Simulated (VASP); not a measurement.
# Si13P2Pt3Au2 in VASP: further runs

The runs below take Si13P2Pt3Au2 through single point, with PBE.

Program: VASP 6.6.1. These are calculated values, not measurements. Logs are shortened: lines on timing, memory, paths and dates and some standing lists are left out, and cuts for length are marked.

**1. The cell of the first run**

The cell holds a disordered packing, 20 atoms: a = 6.480 Å, b = 6.786 Å, c = 7.158 Å, α = 87.59°, β = 90.56°, γ = 90.05°.

**2. Single point, PBE**

Input file INCAR:

```
  ALGO = Normal
  EDIFF = 1E-6
  ENCUT = 520
  GGA = PE
  ISIF = 2
  ISMEAR = -1
  ISYM = 0
  LASPH = T
  LCHARG = F
  LREAL = Auto
  LWAVE = F
  NBANDS = 73
  NELM = 80
  PREC = Accurate
  SIGMA = 0.1456
```

Input file KPOINTS:

```
Automatic mesh
0
Gamma
  1 1 1
  0.25 0.25 0.25
```

Input file POSCAR:

```
Si13P2Pt3Au2
1.0
    6.4794480000     -0.0023350000     -0.0331270000
   -0.0023350000      6.7843160000      0.1466780000
   -0.0331270000      0.1466780000      7.1568870000
Si Pt P Au
13 3 2 2
Direct
    0.3816241293      0.4713718721      0.7799694447
    1.0344416520      0.4932195789      0.0754437631
    0.6062667325      0.9357117071      0.2785607033
    1.0152136901     -0.0466910148      0.4691441305
    0.9881082530      0.3985183467      0.7735232075
    0.9686165341      0.1886995893      0.2085866776
    0.2464264834      0.7726567784      0.8992191185
    0.3291883228      0.8520526666      0.5841783782
    0.4613286357      0.2825159573      0.2746470020
    0.6961444553      0.1336589106      0.6041206681
    0.0639721907      0.0601434252      0.7952138254
    0.6542917233      0.5988017158      0.1722460734
    0.7496100120      0.2893552164      0.9377078731
    0.3154701029      0.2249818377      0.5416063845
    0.3006479428      0.1145243348      0.0213510936
    0.8857029939      0.7938155069      0.0095370253
    0.5879342200      0.9112498208      0.8217598232
    0.7352034712      0.7481443012      0.5897227070
    0.2710407172      0.7235139665      0.2992371102
    0.9499649093      0.4701572444      0.4338881923
```

Potentials or basis: VASP PAW PBE potentials, release 64 (Si, Pt, P, Au).

Launch:

```bash
> cat potpaw_PBE.64/Si/POTCAR potpaw_PBE.64/Pt/POTCAR potpaw_PBE.64/P/POTCAR potpaw_PBE.64/Au/POTCAR > POTCAR
> mpirun -np 1 vasp_std > vasp.out
```

OUTCAR:

```text
EDIFF = 1E-6
   ENCUT = 520
   GGA = PE
   ISIF = 2
   ISMEAR = -1
   ISYM = 0
   LASPH = T
   LREAL = Auto
   NELM = 80
   PREC = Accurate

 ion  position               nearest neighbor table
   1  0.382  0.471  0.780-   7 2.42  14 2.47   5 2.60  13 2.88   8 2.91  15 2.96   2 3.11
   2  0.034  0.493  0.075-   6 2.28  16 2.29   5 2.30  13 2.52  20 2.63   7 2.63  12 2.67  19 2.74
                             1 3.11  15 3.14
   3  0.606  0.936  0.279-  12 2.46   9 2.53  19 2.61  18 2.65  10 2.79  16 2.85   8 2.88  15 2.92
                             6 2.94   4 2.97
   4  0.015  0.953  0.469-   8 2.28   6 2.42  18 2.43  11 2.49  10 2.62  19 2.62  14 2.74   3 2.97
                            20 3.33
   5  0.988  0.399  0.774-  13 2.07   2 2.30  11 2.35  20 2.47   1 2.60  10 2.90  14 2.98  15 3.26
                            16 3.30
   6  0.969  0.189  0.209-   2 2.28   4 2.42  13 2.47  20 2.55  15 2.61   3 2.94  16 3.13  14 3.28

   7  0.246  0.773  0.899-   8 2.36  11 2.37   1 2.42  17 2.46  16 2.48  15 2.54   2 2.63  19 2.87

   8  0.329  0.852  0.584-  19 2.28   4 2.28   7 2.36  17 2.42  14 2.54  18 2.72  11 2.73   3 2.88
                             1 2.91  10 3.06
   9  0.461  0.283  0.275-  14 2.16  15 2.41   3 2.53  12 2.57  10 2.94  13 3.06  19 3.25
  10  0.696  0.134  0.604-  17 2.24  14 2.57   4 2.62  18 2.63  13 2.67  11 2.77   3 2.79   5 2.90
                             9 2.94  20 3.03   8 3.06
  11  0.064  0.060  0.795-  15 2.26   5 2.35   7 2.37   4 2.49  16 2.60  14 2.66   8 2.73  10 2.77
                            13 2.79
  12  0.654  0.599  0.172-  16 2.29   3 2.46   9 2.57   2 2.67  20 2.78  19 2.80  13 2.82
  13  0.750  0.289  0.938-   5 2.07   6 2.47   2 2.52  10 2.67  11 2.79  12 2.82   1 2.88  17 2.92
                             9 3.06  15 3.19
  14  0.315  0.225  0.542-   9 2.16   1 2.47   8 2.54  10 2.57  11 2.66   4 2.74  20 2.97   5 2.98
                             6 3.28  15 3.49
  15  0.301  0.115  0.021-  11 2.26   9 2.41   7 2.54   6 2.61  17 2.76   3 2.92   1 2.96   2 3.14
                            13 3.19  19 3.26   5 3.26  16 3.46  14 3.49
  16  0.886  0.794  0.010-   2 2.29  12 2.29  17 2.45   7 2.48  11 2.60   3 2.85   6 3.13  18 3.18
                            19 3.25   5 3.30  15 3.46
  17  0.588  0.911  0.822-  10 2.24  18 2.25   8 2.42  16 2.45   7 2.46  15 2.76  13 2.92
  18  0.735  0.748  0.590-  17 2.25   4 2.43  10 2.63  20 2.64   3 2.65   8 2.72  16 3.18
  19  0.271  0.724  0.299-   8 2.28   3 2.61   4 2.62   2 2.74  12 2.80  20 2.85   7 2.87   9 3.25
                            16 3.25  15 3.26
  20  0.950  0.470  0.434-   5 2.47   6 2.55   2 2.63  18 2.64  12 2.78  19 2.85  14 2.97  10 3.03
                             4 3.33

IMPORTANT INFORMATION: All symmetrisations will be switched off!
NOSYMM: (Re-)initialisation of all symmetry stuff for point group C_1.

----------------------------------------------------------------------------------------

                                     Primitive cell

  volume of cell :     314.4600

  direct lattice vectors                    reciprocal lattice vectors
     6.479448000 -0.002335000 -0.033127000     0.154337797  0.000037691  0.000713609
    -0.002335000  6.784316000  0.146678000     0.000037691  0.147464145 -0.003022054
    -0.033127000  0.146678000  7.156887000     0.000713609 -0.003022054  0.139790793

  length of vectors
     6.479533103  6.785901817  7.158466551     0.154339451  0.147495113  0.139825276

  position of ions in fractional coordinates (direct lattice)
     0.381624129  0.471371872  0.779969445
     0.034441652  0.493219579  0.075443763
     0.606266733  0.935711707  0.278560703
     0.015213690  0.953308985  0.469144130
     0.988108253  0.398518347  0.773523207
     0.968616534  0.188699589  0.208586678
[... 12 lines left out ...]
     0.271040717  0.723513967  0.299237110
     0.949964909  0.470157244  0.433888192

  ion indices of the primitive-cell ions
   primitive index   ion index
                 1           1
                 2           2
                 3           3
                 4           4
                 5           5
                 6           6
[... 12 lines left out ...]
                19          19
                20          20

----------------------------------------------------------------------------------------

 KPOINTS: Automatic mesh

Automatic generation of k-mesh.
 Grid dimensions read from file:
 generate k-points for:    1    1    1

 Generating k-lattice:

  Cartesian coordinates                     Fractional coordinates (reciprocal lattice)
     0.154337797  0.000037691  0.000713609     1.000000000  0.000000000 -0.000000000
     0.000037691  0.147464145 -0.003022054     0.000000000  1.000000000  0.000000000
     0.000713609 -0.003022054  0.139790793     0.000000000  0.000000000  1.000000000

  Length of vectors
     0.154339451  0.147495113  0.139825276

  Shift w.r.t. Gamma in fractional coordinates (k-lattice)
     0.250000000  0.250000000  0.250000000

 Subroutine IBZKPT returns following result:
 ===========================================

 Found      1 irreducible k-points:

 Following reciprocal coordinates:
            Coordinates               Weight
  0.250000  0.250000  0.250000      2.000000
   k-points           NKPTS =      1   k-points in BZ     NKDIM =      1   number of bands    NBANDS=     73
   number of dos      NEDOS =    301   number of ions     NIONS =     20
   total plane-waves  NPLWV = 129600
   dimension x,y,z NGX =    48 NGY =   50 NGZ =   54
   dimension x,y,z NGXF=    96 NGYF=  100 NGZF=  108
   ions per type =              13   3   2   2
   NGX,Y,Z   is equivalent  to a cutoff of  12.32, 12.25, 12.54 a.u.
   NGXF,Y,Z  is equivalent  to a cutoff of  24.63, 24.50, 25.08 a.u.
 SYSTEM =  unknown system
   PREC   = accura    normal or accurate (medium, high low for compatibility)
   ISTART =      0    job   : 0-new  1-cont  2-samecut
   ICHARG =      2    charge: 1-file 2-atom 10-const
   ISPIN  =      1    spin polarized calculation?
   LNONCOLLINEAR =      F non collinear calculations
   LSORBIT =      F    spin-orbit coupling
   LASPH  =      T    aspherical Exc in radial PAW
   ENCUT  =  520.0 eV  38.22 Ry    6.18 a.u.  12.05 12.62 13.31*2*pi/ulx,y,z
   NELM   =     80;   NELMIN=  2; NELMDL= -5     # of ELM steps
   EDIFF  = 0.1E-05   stopping-criterion for ELM
   LREAL  =      T    real-space projection
   EDIFFG = 0.1E-04   stopping-criterion for IOM
   NSW    =      0    number of steps for IOM
   IBRION =     -1    ionic relax: 0-MD 1-quasi-New 2-CG
   NFREE  =      0    steps in history (QN), initial steepest desc. (CG)
   ISIF   =      2    stress and relaxation
   ISYM   =      0    0-nonsym 1-usesym 2-fastsym
   POTIM  = 0.5000    time-step for ionic-motion
   TEBEG  =    0.0;   TEEND  =   0.0 temperature during run
   PSTRESS=    0.0 pullay stress
   NELECT =     114.0000    total number of electrons
   NUPDOWN=      -1.0000    fix difference up-down
   EMIN   =  10.00;   EMAX   =-10.00  energy-range for DOS
   EFERMI =   0.00;   METHOD = LEGACY
   ISMEAR =    -1;   SIGMA  =   0.15  broadening in eV -4-tet -1-fermi 0-gaus
   EFERMI_NEDOS =   21; number of points for ismear=-14 and -15
   IALGO  =     38    algorithm
   IMIX   =      4    mixing-type and parameters
     AMIX     =   0.40;   BMIX     =  1.00
     AMIX_MAG =   1.60;   BMIX_MAG =  1.00
  volume/ion in A,a.u.               =      15.72       106.10
  Fermi-wavevector in a.u.,A,eV,Ry     =   1.167315  2.205905 18.539620  1.362624
  Thomas-Fermi vector in A             =   2.303816
   LORBIT       =      0    0 simple, 1 ext, 2 COOP (PROOUT), +10 PAW based schemes
   GGA     = PE    functional components
   LHFCALC =     F    Hartree Fock is set to
   AEXX    =    0.0000 exact exchange contribution
   IVDW    =     0    specifies the selected vdW correction
   LEPSILON=     F    determine dielectric tensor
   LRPA    =     F    only Hartree local field effects (RPA)
 non-spin polarized calculation
  energy-cutoff  :      520.00
  volume of cell :      314.46
 maximum number of plane-waves:      8462
 NGX is ok and might be reduce to    48
   NGX = 25   NGY = 25   NGZ = 27

 number of electron     114.0000002 magnetization

 Free energy of the ion-electron system (eV)
  ---------------------------------------------------
  ext. energy  EPLUGINS =         0.00000000
  ---------------------------------------------------
  free energy    TOTEN  =       -99.24041409 eV

  energy without entropy =      -98.60602435  energy(sigma->0) =      -98.92321922

 E-fermi :   9.4206     XC(G=0): -11.3051

 val. band max:        9.2762454360   @ k =   0.2500   0.2500   0.2500
 cond. band min:       9.5451982959   @ k =   0.2500   0.2500   0.2500
 fundamental gap:      0.2689528599
 Fermi energy:         9.4206480843

 k-point     1 :       0.2500    0.2500    0.2500
  band No.  band energies     occupation
      1      -4.9146      2.00000
      2      -3.5199      2.00000
      3      -2.6810      2.00000
      4      -2.0113      2.00000
      5      -1.1526      2.00000
      6      -0.8357      2.00000
[... 61 lines left out ...]
     68      11.9074      0.00000
     69      12.3528      0.00000
 [bands above 69 left out]

------------------------ aborting loop because EDIFF is reached ----------------------------------------

  FORCE on cell =-STRESS in cart. coord.  units (eV):
  Direction    XX          YY          ZZ          XY          YZ          ZX
  --------------------------------------------------------------------------------------
  -------------------------------------------------------------------------------------
  Total       19.8326784     25.1154598     20.5185490      3.7272416      3.5211109      0.9542855
  in kB      101.0477151    127.9635443    104.5422333     18.9903371     17.9400989      4.8620950
  external PRESSURE =     111.1844976 kB  Pullay stress =       0.0000000 kB

 VOLUME and BASIS-vectors are now :
 -----------------------------------------------------------------------------
  energy-cutoff  :      520.00
  volume of cell :      314.46
      direct lattice vectors                 reciprocal lattice vectors
     6.479448000 -0.002335000 -0.033127000     0.154337797  0.000037691  0.000713609
    -0.002335000  6.784316000  0.146678000     0.000037691  0.147464145 -0.003022054
    -0.033127000  0.146678000  7.156887000     0.000713609 -0.003022054  0.139790793

 POSITION                                       TOTAL-FORCE (eV/Angst)
 -----------------------------------------------------------------------------------
      2.44578      3.31145      5.63865        -0.072785     -0.389696      0.500644
      0.21951      3.35714      0.61115         1.587111      0.391878      0.550592
      3.91686      6.38761      2.11079         0.689793     -0.451040     -0.263337
      0.08081      6.53633      3.49694        -1.466684      0.333447     -0.416161
      6.37584      2.81483      5.56174         3.262024      1.460629     -3.624092
      6.26875      1.30853      1.48842         0.346282     -1.938415      0.382338
[... 12 lines left out ...]
      1.74459      4.95181      2.23875        -0.363493     -0.619716     -1.826354
      6.13978      3.25112      3.14278        -0.364899     -0.181247      0.107500
 -----------------------------------------------------------------------------------
    total drift:                               -0.003461      0.007575     -0.005537

  FREE ENERGIE OF THE ION-ELECTRON SYSTEM (eV)
  ---------------------------------------------------
  free  energy   TOTEN  =       -99.2404140877 eV

  energy  without entropy=      -98.6060243471  energy(sigma->0) =      -98.92321922
```

Wall time 31 s (1 thread of Intel Xeon 6975P-C (Granite Rapids), shared host); peak memory 0.33 GiB.

What came out:

- Free energy: -99.2404 eV
- Pressure: 11.1 GPa
- Largest force: 5.090 eV/Å

Forces on the atoms (eV/Å):
```
Si  -0.073 -0.390  0.501
Si   1.587  0.392  0.551
Si   0.690 -0.451 -0.263
Si  -1.467  0.333 -0.416
Si   3.262  1.461 -3.624
Si   0.346 -1.938  0.382
Si   0.576 -0.685  0.764
Si   1.104  0.391  1.093
Si   1.266  0.820 -2.603
Si  -0.443  1.312 -0.181
Si  -1.611 -0.515 -0.939
Si  -0.949 -1.570  1.247
Si  -4.307 -1.713  1.813
Pt  -0.579  0.743  2.876
Pt   1.268  0.533  1.309
Pt  -0.290  2.090 -0.667
P    0.007  0.588  1.746
P    0.341 -0.600 -1.868
Au  -0.363 -0.620 -1.826
Au  -0.365 -0.181  0.107
```

Levels at points of the mesh, in eV from the Fermi level:
```
           k point  band 53  band 54  band 55  band 56  band 57  band 58  band 59  band 60  band 61  band 62
(0.25, 0.25, 0.25)    -1.17    -1.07    -0.53    -0.26    -0.14     0.12     0.27     0.73     0.92     1.20
```

Caveat: the k points lie up to 0.97 Å⁻¹ apart; the atoms stand as in a frame of molecular dynamics; spin-orbit coupling is left out, which moves the levels of the heavy elements.

**3. Single point, PBE**

INCAR, as its differences from that of step 2:

```diff
@@ -8,7 +8,9 @@
   LASPH = T
-  LCHARG = F
+  LCHARG = T
+  LELF = T
   LREAL = Auto
+  LVHAR = T
   LWAVE = F
   NBANDS = 73
-  NELM = 80
+  NELM = 100
   PREC = Accurate
```

KPOINTS is that of step 2.

Input file POSCAR:

```
Si13P2Pt3Au2
1.0
    6.4794480000     -0.0023350000     -0.0331270000
   -0.0023350000      6.7843160000      0.1466780000
   -0.0331270000      0.1466780000      7.1568870000
Si Pt P Au
13 3 2 2
Direct
    0.5175667795      0.4697451190      0.8126657805
    0.9326353893      0.5088400093      0.0594791811
    0.6249682509      0.9681532321      0.2887265851
    0.9747512007     -0.1334421584      0.5118273646
    1.0513598814      0.3964203835      0.7476088766
    1.0135573290      0.1113989488      0.2080747312
    0.2878587513      0.6839128013      0.9788352024
    0.4066144321      0.7997987896      0.6526862908
    0.4147670939      0.3497348015      0.2998818604
    0.7333159904      0.2019955077      0.5374216837
    0.1049053758     -0.0137109670      0.7895354918
    0.6285096100      0.6097436881      0.2257851288
    0.7520978517      0.2351098489      0.9720451508
    0.3362531483      0.1247660529      0.5472110462
    0.3126553101      0.1669159701      0.0407243305
    0.8273712517      0.8508229662      0.0308911286
    0.6202704067      0.9964773843      0.7965125603
    0.7105247111      0.6255451780      0.6071865933
    0.2855022791      0.7468826985      0.3108401144
    1.0050198877      0.4101568366      0.3979951492
```

Potentials or basis: VASP PAW PBE potentials, release 64 (Si, Pt, P, Au).

Launch:

```bash
> cat potpaw_PBE.64/Si/POTCAR potpaw_PBE.64/Pt/POTCAR potpaw_PBE.64/P/POTCAR potpaw_PBE.64/Au/POTCAR > POTCAR
> mpirun -np 1 vasp_std > vasp.out
```

Wall time 30 s (1 thread of Intel Xeon 6975P-C (Granite Rapids), shared host); peak memory 0.33 GiB.

It converged, with:

| Item | Value |
| --- | --- |
| Free energy | -100.0378 eV |
| Pressure | 8.8 GPa |
| Largest force | 2.166 eV/Å |

Forces in eV/Å, atoms in the order of the input:
```
Si  -1.211 -1.118  1.109
Si   1.641  0.966 -0.395
Si  -0.505  0.670  0.116
Si  -0.483  0.128 -0.481
Si   0.592 -0.753  1.129
Si   0.440 -0.819  0.523
Si  -0.921 -0.333 -1.117
Si  -0.789 -1.093  0.182
Si  -0.233 -0.267 -0.415
Si  -0.198 -0.882  0.359
Si  -0.532  0.072  1.471
Si   0.649  0.004  0.374
Si  -0.709  0.381 -0.632
Pt  -0.137  1.292  0.104
Pt   0.826 -0.465 -0.853
Pt   0.888  0.298 -0.100
P   -0.023  0.016 -0.387
P    0.665  0.960 -1.824
Au  -1.068  0.445  1.020
Au   1.106  0.496 -0.182
```

Stress tensor (GPa, compression positive):
```
10.62  1.64  2.48
 1.64  9.79  4.33
 2.48  4.33  6.13
```

Levels at points of the mesh, in eV from the Fermi level:
```tsv
k point	band 54	band 55	band 56	band 57	band 58	band 59	band 60	band 61
(0.25, 0.25, 0.25)	-1.03	-0.86	-0.43	-0.09	0.14	0.33	0.52	0.77
```

Caveat: the k points lie up to 0.97 Å⁻¹ apart; the atoms stand as in a frame of molecular dynamics; spin-orbit coupling is left out, which moves the levels of the heavy elements.

**4. Single point, PBE**

Input file INCAR:

```
SYSTEM = Si13P2Pt3Au2
  PREC = Accurate
  ENCUT = 520
  EDIFF = 1E-7
  ISMEAR = -1
  SIGMA = 0.1456
  LREAL = Auto
  LASPH = .TRUE.
  NELM = 80
  ALGO = Normal
  ISIF = 2
  LWAVE = .FALSE.
  LCHARG = .TRUE.
  GGA = PE
  LELF = .TRUE.
  LVHAR = .TRUE.
  NBANDS = 73
  ISYM = 0
```

KPOINTS is that of step 3.

Input file POSCAR:

```
Si13P2Pt3Au2
1.0
    6.4794480000     -0.0023350000     -0.0331270000
   -0.0023350000      6.7843160000      0.1466780000
   -0.0331270000      0.1466780000      7.1568870000
Si Pt P Au
13 3 2 2
Direct
    0.4904739529      0.4252104300      0.8088147703
    0.9528212810      0.4625843650     -0.0011226723
    0.5562761999      0.9456456899      0.2849828903
    1.0320864110     -0.0895668343      0.5343789011
    1.1445203450      0.3867512694      0.7563617566
    1.0895534798      0.0683514773      0.2321826487
    0.2898501218      0.6536956382      0.9876056582
    0.3262843180      0.7454801557      0.6720975589
    0.4696934127      0.3640257701      0.2890404671
    0.7645567263      0.1893234987      0.4990032508
    0.1225909824     -0.0570521560      0.9044921860
    0.7645848374      0.5957724261      0.3259446033
    0.7287649738      0.1842145462      0.9378637075
    0.3120160575      0.1258808330      0.6339206148
    0.3701309767      0.1718494148      0.0520768038
    0.7910503429      0.8660286142      0.0718261696
    0.6578329564      0.9783281662      0.7063132076
    0.7825486023      0.6453750219      0.6630248836
    0.3013628631      0.6966725799      0.3617976233
    1.0559049748      0.4079728982      0.4096284202
```

Launch:

```bash
> cat potpaw_PBE.64/Si/POTCAR potpaw_PBE.64/Pt/POTCAR potpaw_PBE.64/P/POTCAR potpaw_PBE.64/Au/POTCAR > POTCAR
> mpirun -np 1 vasp_std > vasp.out
```

It took 34 s on 1 thread of Intel Xeon 6975P-C (Granite Rapids), shared host; peak memory 0.33 GiB.

The run converged. Its results:

| Property | Result |
| --- | --- |
| Free energy | -100.7625 eV |
| Pressure | 13.0 GPa |
| Largest force | 2.853 eV/Å |

Forces on the atoms (eV/Å):
```
Si   1.697  1.044 -0.023
Si  -0.790  0.959  0.970
Si  -0.115  0.942  0.508
Si  -0.587 -0.342 -0.505
Si  -1.175  0.506 -1.080
Si  -1.297 -0.409  0.636
Si   0.050 -0.974  1.650
Si   0.848 -0.178  1.105
Si   0.980  1.142  1.758
Si  -0.275  0.287 -1.947
Si  -0.578  0.198 -0.759
Si  -1.383  0.350 -0.377
Si   0.557  0.909  0.343
Pt   0.702  0.525  1.128
Pt  -0.185 -0.433 -0.554
Pt   2.327 -1.080 -0.533
P   -1.485 -2.341  0.675
P   -0.309  0.590 -0.628
Au   0.863  0.537 -2.384
Au   0.153 -2.231  0.018
```

Stress tensor (GPa, compression positive):
```
13.76 -2.61 -1.17
-2.61 10.33  3.57
-1.17  3.57 14.78
```

Levels at points of the mesh, in eV from the Fermi level:
| k point | band 53 | band 54 | band 55 | band 56 | band 57 | band 58 | band 59 | band 60 | band 61 | band 62 |
| --- | --- | --- | --- | --- | --- | --- | --- | --- | --- | --- |
| (0.25, 0.25, 0.25) | -1.30 | -1.07 | -0.94 | -0.37 | -0.12 | 0.11 | 0.43 | 0.73 | 0.91 | 1.34 |

Caveat: the k points lie up to 0.97 Å⁻¹ apart; the atoms stand as in a frame of molecular dynamics; spin-orbit coupling is left out, which moves the levels of the heavy elements.

[end of part 1 of 2]
